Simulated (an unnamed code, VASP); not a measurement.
**NiS2 in two plane-wave programs**

Wanted: the spread between two codes on one cell, functional and k mesh. Of the first pair: The structure shown is the start of the unnamed-code relaxation below; VASP solves that cell, so the two are compared at the walk's first step.

Main program and level: unnamed code; plane waves, with VASP 6.6.1 beside it; PBE.

### Step 1. Starting point

The cell holds 3 atoms: 1 Ni and 2 S. Cell: a = 3.535 Å, b = 3.535 Å, c = 30.000 Å, α = 90.0°, β = 90.0°, γ = 120.0°. Vacuum lies along c.

### Step 2. The unnamed code: relaxation, PBE

The unnamed code runs on its PAW soft_1 files.

The two programs are compared at the cell with which this relaxation starts, whose forces are those of its first step.

The input, input.yaml:

```yaml
crystal:
  lattice:
    - [3.5346248889, 0.0, 0.0]
    - [-1.7673124444, 3.0610749466, 0.0]
    - [0.0, 0.0, 30.0]
  atoms:
    - { symbol: Ni, position: [0.3333333333, 0.6666666667, 0.3333333333] }
    - { symbol: S, position: [0.6666666667, 0.3333333333, 0.3687365041] }
    - { symbol: S, position: [0.6666666667, 0.3333333333, 0.2979301625] }
  periodic: [true, true, false]
kpoints:
  mp_grid: { grid: [18, 18, 1] }
hamiltonian:
  xc: pbe
  pseudopotentials: { kind: paw, paw: { folder: soft_1 } }
scf:
  occupations: { method: methfessel_paxton, width: 0.2 }
output:
  forces: true
  stress: true
  eigenvalues: true
relax:
  adjacent_minimum: "off"
  f_tol: 0.001
  max_steps: 60
  cell: { stress_2d_tol: 0.002 }
```

On the command line:

```console
> dft run input.yaml --threads 8 --pin off --max-ram 16384MiB --backend cpu --events-out ev --progress --plain --runs-dir out
```

Numbers of over 12 decimals in the logs are rounded to 6 here.

What it wrote:

```text
Engine: dft, aarch64-unknown-linux-gnu
Pseudopotentials: kind: paw
Pseudopotential: Ni, paw, valence charge 18, recommended cutoff 420 eV (normal), soft_1/Ni.paw
Pseudopotential: S, paw, valence charge 6, recommended cutoff 420 eV (normal), soft_1/S.paw
Functional definition: PBE
  parameter kappa = 0.804
  parameter beta = 0.066725
  exchange = pbe_x(kappa = kappa, mu = beta*pi^2/3)
  correlation = pbe_c(beta = beta)
Crystal: 3 atoms, lattice volume = 324.593 Å³
Basis set: ecut = 420 eV, 6299 PW (Γ), exchange–correlation on 48×48×432 points (8 copies of the dense FFT grid, shifted against one another)
Bands: 19, of which v1, the nominal top of the filled ones, is band 15 counted from 1 (14 counted from 0)
Symmetry: 12 space group operations
Space group: P-6m2 (ITA 187), of the structure as read, at distance tolerance 6.9e-5 Å
k-points: 37 of 324 (time reversal used)
Non-local potential: Ni, projectors of the file, l = 0: 3, l = 1: 2, l = 2: 3, l = 3: 1
Non-local potential: S, projectors of the file, l = 0: 2, l = 1: 2, l = 2: 1
PAW form: soft (Blöchl's): semilocal exchange-correlation on the pseudo side does not see the compensation charge
PAW one-centre angular grid: Ni, 590 points (default); XC on 64 Gauss nodes
PAW one-centre angular grid: S, 110 points (default); XC on 64 Gauss nodes
Initial density: superposition of atomic densities (neutral atoms: chi_scale 0, normalization atom)
Initial wavefunctions: pseudopotential atomic-orbital guess
Functional: x = pbe(κ = 0.804, μ = 0.219515), c = pbe(β = 0.066725)
SCF iter   1: F=—  HF=-7645.641582 eV  |F-HF|=—  |Δ(HF+E_count)|=         —  Δρ=5.98e-2  dr2=1.13e1  ethr=3.10e-3  ⟨swp⟩=13.9  Hψ=6512  notcnv=0
preconditioner: auto → LDOS  [metal: Δε(μ)=0.042 eV  Ē_g=9.195 eV  σ=0.200 eV  W_gap=0.17  n_scr=16 (ndim 8)  ℏωp=9.7 eV  f_vac=0.797  D(μ)=1.09/eV (n_scr^D=6)  β→1.0]
SCF iter   2: F=—  HF=-7644.170526 eV  |F-HF|=—  |Δ(HF+E_count)|=    1.47e0  S|Δr|=    0.00e0  Δρ=4.60e-2  dr2=5.16e0  ethr=3.10e-3  ⟨swp⟩=4.8  Hψ=2277  notcnv=0  defer=1
SCF iter   3: F=—  HF=-7644.115328 eV  |F-HF|=—  |Δ(HF+E_count)|=   5.52e-2  S|Δr|=    0.00e0  Δρ=1.88e-2  dr2=1.00e0  ethr=3.10e-3  ⟨swp⟩=4.0  Hψ=2120  notcnv=0
SCF iter   4: F=—  HF=-7644.023630 eV  |F-HF|=—  |Δ(HF+E_count)|=   9.17e-2  S|Δr|=    0.00e0  Δρ=5.76e-3  dr2=1.05e-1  ethr=3.10e-3  ⟨swp⟩=2.1  Hψ=1142  notcnv=0
SCF iter   5: F=—  HF=-7644.022152 eV  |F-HF|=—  |Δ(HF+E_count)|=   1.48e-3  S|Δr|=    0.00e0  Δρ=3.82e-4  dr2=4.52e-4  ethr=3.51e-4  ⟨swp⟩=2.5  Hψ=1100  notcnv=0
SCF iter   6: F=—  HF=-7644.023751 eV  |F-HF|=—  |Δ(HF+E_count)|=   1.60e-3  S|Δr|=    0.00e0  Δρ=4.39e-4  dr2=6.58e-4  ethr=1.51e-6  ⟨swp⟩=3.9  Hψ=1872  notcnv=0
SCF iter   7: F=—  HF=-7644.023675 eV  |F-HF|=—  |Δ(HF+E_count)|=   7.58e-5  S|Δr|=    0.00e0  Δρ=1.43e-4  dr2=4.64e-5  ethr=1.51e-6  ⟨swp⟩=1.8  Hψ=871  notcnv=0
SCF iter   8: F=—  HF=-7644.023709 eV  |F-HF|=—  |Δ(HF+E_count)|=   3.47e-5  S|Δr|=    0.00e0  Δρ=9.59e-5  dr2=1.86e-5  ethr=1.55e-7  ⟨swp⟩=3.7  Hψ=1667  notcnv=0
SCF iter   9: F=—  HF=-7644.023711 eV  |F-HF|=—  |Δ(HF+E_count)|=   1.95e-6  S|Δr|=    0.00e0  Δρ=3.98e-5  dr2=3.03e-6  ethr=6.21e-8  ⟨swp⟩=1.5  Hψ=783  notcnv=0
SCF iter  10: F=-7644.023712 eV  HF=-7644.023712 eV  |F-HF|=1.09e-7  |Δ(HF+E_count)|=   8.79e-7  S|Δr|=    0.00e0  Δρ=1.16e-6  dr2=4.45e-9  ethr=3.33e-10  ⟨swp⟩=13.1  Hψ=6124  notcnv=0
SCF 1 converged in 10 iterations: F = -7644.023712 eV  dr2 = 4.45e-9
  greatest PAW one-centre occupation: 1.001 electrons in one spin orbital (limit 2), on the Ni atom at site 0 (counted from 0), in its partial waves of l = 1
relax step   1: F+E_penalty+E_count = -7644.02371240 eV  Δ(F+E_penalty+E_count) = +0.000e0 eV  max|allowed force component| = 1.564e-2 eV/Å  Δτ_max = 0.0000 Å  P = -0.024 N/m  Ω = 324.593 Å³  fix = [c, alpha, beta]  reactions: c -0.000 N/m  (10 SCF iters, dr2 threshold 1.00e-7 eV, accepted)
[...]
relax step   2: F+E_penalty+E_count = -7644.02372144 eV  Δ(F+E_penalty+E_count) = -9.043e-6 eV  max|allowed force component| = 8.608e-3 eV/Å  Δτ_max = 0.0003 Å  P = -0.012 N/m  Ω = 324.565 Å³  energy of the carried Pulay correction = +1.147e-6 eV  fix = [c, alpha, beta]  reactions: c -0.000 N/m  (5 SCF iters, dr2 threshold 1.53e-8 eV, accepted)
[...]
relax step   3: F+E_penalty+E_count = -7644.02372564 eV  Δ(F+E_penalty+E_count) = -4.195e-6 eV  max|allowed force component| = 9.013e-5 eV/Å  Δτ_max = 0.0004 Å  P = +0.001 N/m  Ω = 324.545 Å³  energy of the carried Pulay correction = +1.996e-6 eV  fix = [c, alpha, beta]  reactions: c +0.000 N/m  (5 SCF iters, dr2 threshold 4.63e-9 eV, accepted)
[...]
relax step   4: F+E_penalty+E_count = -7644.02372377 eV  Δ(F+E_penalty+E_count) = +1.865e-6 eV  max|allowed force component| = 9.124e-5 eV/Å  Δτ_max = 0.0000 Å  P = +0.001 N/m  Ω = 324.545 Å³  fix = [c, alpha, beta]  reactions: c +0.000 N/m  stress off target by 1.28e-3 N/m on what of the cell is left free  SCF on the basis re-selected at this cell (its energy is not comparable with the rows above)  (11 SCF iters)
basis re-selected at this cell: Δ(F+E_penalty+E_count) = +1.865e-6 eV, ΔP = +0.000 N/m vs the last step (what re-selecting the basis moved, of the pressure what is left beyond the Pulay correction that the steps carried, after the strain that the cell walked since its last selection, with what the two solves' SCF thresholds leave and, on support functions, any second-order correction that the steps lacked; it is no m [...]
SCF converged after 11 iterations
Stability not checked: this state was not tested for a lower state beside it, because cold or Methfessel-Paxton smearing, or corrected tetrahedra, fill the levels in a way that the test cannot read (fill_not_monotonic; see scf.lower_state_search)
Free energy (F): -7644.023724 eV
Harris-Foulkes:  -7644.023724 eV  (|F-HF|=4.09e-11)
Internal energy: -7644.033162 eV  (E = F + TS)
E sigma→0 (E₀):  -7644.026083 eV
Entropy (-TS):   0.009438 eV (3.146 meV/atom)
Fermi energy:    -3.743582 eV
--- Per-component energies (eV) ---
  E_band       = -829.213632
  E_kinetic    = 550.744988
  E_local      = -53629.237252  (includes V_loc(G=0)·N_el)
  E_nonlocal   = -47.216340
  E_hartree    = 26613.505853
  E_xc         = -289.247101
  E_vxc        = -309.173264  (∫ρ·V_xc dr)
  E_paw        = -2875.528772  (= ΣΔE_a)
  E_vpaw       = -621.344328  (= ΣTr[D̂ρ^β])
  E_aug_tail   = 0.000877  (compensation charges beyond the density's cutoff)
  E_ewald      = 22032.944585
  E_smearing   = 0.009438  (= −TS)
  E_closure    = -0.000000  (closes the sum)
  Σ components = -7644.023724   (vs F -7644.023724, Δ=0.00e0)
--- Forces (eV/Å), atoms counted from 1 ---
  atom   1  Ni     0.00000000     0.00000000    -0.00000000
  atom   2  S     -0.00000000    -0.00000000    -0.00009124
  atom   3  S     -0.00000000    -0.00000000     0.00009124
  max |Σ_I F_I| component: 1.16e-17 eV/Å
--- 2D stress c σ (N/m, compression-positive) ---
        0.001282      -0.000000       0.000000
       -0.000000       0.001282       0.000000
        0.000000       0.000000       0.000000
  P = ½ c Tr σ = 0.0013 N/m
--- Band table (eV; the first three rows and the last of 37) ---
  k-point 0: bands = [... 11 lower, -5.5386, -3.7700, -3.7700, -3.6285, -3.6285, -3.5647, -1.6782, -0.3777]
  k-point 1: bands = [... 11 lower, -5.5559, -3.9188, -3.8335, -3.7828, -3.6100, -3.4819, -1.4655, -0.3334]
  k-point 2: bands = [... 11 lower, -5.6106, -4.2387, -4.0878, -4.0068, -3.5588, -3.3484, -0.9826, -0.2020]
  k-point 36: bands = [... 11 lower, -6.2713, -6.2533, -6.0297, -5.1050, -3.7298, -1.7441, 1.5870, 2.1084]
--- Relaxed structure (3 steps of the walk, 3 accepted, 1 SCFs on fresh bases) ---
  F+E_penalty+E_count = -7644.02372377 eV   max|allowed force component| = 9.124e-5 eV/Å   (the final SCF, on the basis selected at the relaxed cell)
  cell:  # Å, volume = 324.5452 Å³
    - [3.534367, -2.8865454592610284e-11, 0]
    - [-1.767184, 3.060852, 0]
    - [0, 0, 30.0]
  atoms:
    - { symbol: Ni, position: [0.333333, 0.666667, 0.333333] }
    - { symbol: S, position: [0.666667, 0.333333, 0.368715] }
    - { symbol: S, position: [0.666667, 0.333333, 0.297952] }
```

The job ended after 28 s (8 threads of Arm Neoverse N1, shared host; peak memory 0.81 GiB).

In the SCF lines HF is the Harris–Foulkes energy and dr2 the Hartree energy of the density residual, in eV; the loop may stop once dr2 is under the threshold and the program's other checks hold. Hψ counts applications of the Hamiltonian.

### Step 3. VASP: single point, PBE, start cell, pair 1

The same cell, functional, mesh and smearing now go to VASP, with its own data sets.

Lines of VASP's logs that name or quote its potential files are left out.

The input, INCAR:

```
SYSTEM = NiS2
PREC = Accurate
ENCUT = 520
EDIFF = 1E-06
NELM = 120
ISMEAR = 1
SIGMA = 0.2
LREAL = .FALSE.
ALGO = Normal
GGA = PE
NBANDS = 17
LASPH = .TRUE.
LORBIT = 11
LWAVE = .FALSE.
LCHARG = .FALSE.
ISIF = 2
LDIPOL = .TRUE.
IDIPOL = 3
DIPOL = 0.5 0.5 0.333
LVHAR = .TRUE.
GGA_COMPAT = .FALSE.
NELMDL = -8
```

The input, POSCAR:

```
NiS2
1.0
    3.5346250000      0.0000000000      0.0000000000
   -1.7673120000      3.0610750000      0.0000000000
    0.0000000000      0.0000000000     30.0000000000
Ni S
1 2
Direct
    0.3333332935      0.6666667756      0.3333333333
    0.6666664236      0.3333332244      0.3687365000
    0.6666664236      0.3333332244      0.2979301667
```

The input, KPOINTS:

```
Automatic mesh
0
Gamma
18 18 1
0 0 0
```

The projector-augmented-wave data sets are Ni and S (PBE family, release 64).

On the command line:

```console
> mpirun -np 1 vasp_std
```

What it wrote:

```text
[banner, memory and clock lines left out]
running    1 mpi-ranks, on    1 nodes
 distrk:  each k-point on    1 cores,    1 groups
 distr:  one band on    1 cores,    1 groups

 POSCAR found type information on POSCAR NiS
 POSCAR found :  2 types and       3 ions
 LDA part: xc-table for (Slater+PW92), standard interpolation
 POSCAR, INCAR and KPOINTS ok, starting setup
 FFT: planning ... GRIDC
 FFT: planning ... GRID_SOFT
 FFT: planning ... GRID
 WAVECAR not read
 entering main loop
       N       E                     dE             d eps       ncg     rms          rms(c)
DAV:   1     0.159405571054E+03    0.15941E+03   -0.71037E+03  1258   0.918E+02
DAV:   2     0.955644679451E+01   -0.14985E+03   -0.14297E+03  1635   0.212E+02
DAV:   3    -0.142837215708E+02   -0.23840E+02   -0.23119E+02  1671   0.880E+01
DAV:   4    -0.151415723015E+02   -0.85785E+00   -0.84930E+00  1737   0.202E+01
DAV:   5    -0.151677717498E+02   -0.26199E-01   -0.25975E-01  1881   0.329E+00
DAV:   6    -0.151685936506E+02   -0.82190E-03   -0.82183E-03  1960   0.550E-01
DAV:   7    -0.151686146922E+02   -0.21042E-04   -0.21041E-04  1963   0.725E-02
DAV:   8    -0.151686159331E+02   -0.12409E-05   -0.12410E-05  1787   0.141E-02    0.175E+01
DAV:   9    -0.193662756934E+02   -0.41977E+01   -0.55538E+01  1320   0.114E+02    0.246E+01
DAV:  10    -0.144377580638E+02    0.49285E+01   -0.69989E+00  1473   0.780E+01    0.103E+01
DAV:  11    -0.148372350761E+02   -0.39948E+00   -0.11969E+01  1819   0.640E+01    0.104E+01
DAV:  12    -0.139347896355E+02    0.90245E+00   -0.79840E+00  1379   0.338E+01    0.168E+00
DAV:  13    -0.139381559631E+02   -0.33663E-02   -0.19327E-01  1525   0.369E+00    0.121E+00
DAV:  14    -0.139271731283E+02    0.10983E-01   -0.15658E-02  2037   0.181E+00    0.738E-01
[...]
DAV:  23    -0.139174991546E+02   -0.20669E-04   -0.17645E-05  1864   0.379E-02    0.864E-03
DAV:  24    -0.139175272602E+02   -0.28106E-04   -0.24583E-06  1379   0.873E-03    0.413E-03
DAV:  25    -0.139175536985E+02   -0.26438E-04   -0.13008E-06  1219   0.606E-03    0.175E-03
DAV:  26    -0.139175651976E+02   -0.11499E-04   -0.49335E-07  1298   0.346E-03    0.139E-03
DAV:  27    -0.139175728611E+02   -0.76635E-05   -0.47260E-07  1247   0.395E-03    0.463E-04
DAV:  28    -0.139175761156E+02   -0.32545E-05   -0.13968E-07  1451   0.216E-03    0.395E-04
DAV:  29    -0.139175777924E+02   -0.16768E-05   -0.48446E-08  1440   0.128E-03    0.287E-04
DAV:  30    -0.139175784644E+02   -0.67202E-06   -0.88166E-09  1476   0.462E-04
   1 F= -.13917578E+02 E0= -.13920544E+02  d E =0.889595E-02
```

[end of part 1 of 2]

[Lines on the potential files, build, host, timing and source positions are cut from VASP's logs without a mark.]

[Logs are printed without paths, hosts, clocks, repeated set-up lines and the standing remarks that a program may print on its own settings, such as how far it seeks lower states.]

[Hosts, paths, dates, database ids (printed as entryN), source tags and the programs' standing remarks are cut or masked in the printed files.]

[VASP runs that did not converge can be left out without a line of their own.]
